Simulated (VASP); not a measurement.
VASP runs on KCu4Se3 (space group P4/mmm) share one base input (LDA (Ceperley-Alder, Perdew-Zunger), plane waves, VASP's LDA PAW potentials (set 64)) and change the settings named in each case.

### POSCAR
```
KCu4Se3
1
    3.9905960000     0.0000000000     0.0000000000
    0.0000000000     3.9905960000     0.0000000000
    0.0000000000     0.0000000000     9.8253190000
K Cu Se
1 4 3
Direct
  0.5000000000   0.5000000000   0.5000000000
  0.5000000000   0.0000000000   0.1619900000
  0.5000000000   0.0000000000   0.8380100000
  0.0000000000   0.5000000000   0.1619900000
  0.0000000000   0.5000000000   0.8380100000
  0.0000000000   0.0000000000   0.3019200000
  0.0000000000   0.0000000000   0.6980800000
  0.5000000000   0.5000000000   0.0000000000
```

INCAR:
```
! general
SYSTEM   =  KCu4Se3
PREC     =  Accurate
ENCUT    =  300
LREAL    =  .False.
LASPH    =  .True.

! electronic loop
EDIFF    =  1E-6
NELM     =  100
ALGO     =  Normal
LMAXMIX  =  4

! smearing
ISMEAR   =  -1
SIGMA    =  0.05

! ions
ISIF     =  2

! output
LWAVE    =  .False.
LCHARG   =  .False.
```

File KPOINTS:
```
Automatic
0
G
5 5 2
0 0 0
```

POTCAR, in this order: K_sv Cu Se (LDA.64 set). Program: vasp_std.

```csv
change,E(σ→0) (eV/atom),pressure (GPa),−TS (eV)
base run,-4.4066,-5.95,-0.0319
"GGA = PS, POTCAR K_sv Cu Se (PBE.64 set)",-4.0971,-3.22,-0.0321
"GGA_COMPAT = .FALSE., LNONCOLLINEAR = .TRUE., LSORBIT = .TRUE., MAGMOM = 0.0 0.0 0.0 0.0 0.0 0.0 0.0 0.0 0.0 0.0 0.0 0.0 0.0 0.0 0.0 0.0 0.0 0.0 0.0 0.0 0.0 0.0 0.0 0.0, program vasp_ncl",-4.4175,-5.88,-0.0323
KPOINTS 2×2×1 Γ-centred mesh,-4.2283,-4.65,-0.0262
"LDAU = .TRUE., LDAUJ = 0 0 0, LDAUL = -1 2 -1, LDAUTYPE = 2, LDAUU = 0 4.0 0",-3.7953,-5.82,-0.0303
```
 Energies of different potentials or functionals have different zeros.  At 300 eV the pressure can carry a Pulay error.

Left out are runs that ran out of time, are held back, or changed the cell or the kind of run, fixed moments of cells without a moment, rows past the twelfth, gaps on odd meshes, pressures of charged cells and columns that move by less than the noise.

The structure comes from a computed database's KCu4Se3 entry (P4/mmm); how it stands against other phases isn't given here. The cell was not relaxed at this level, its lattice was scaled by up to 2.5 %.
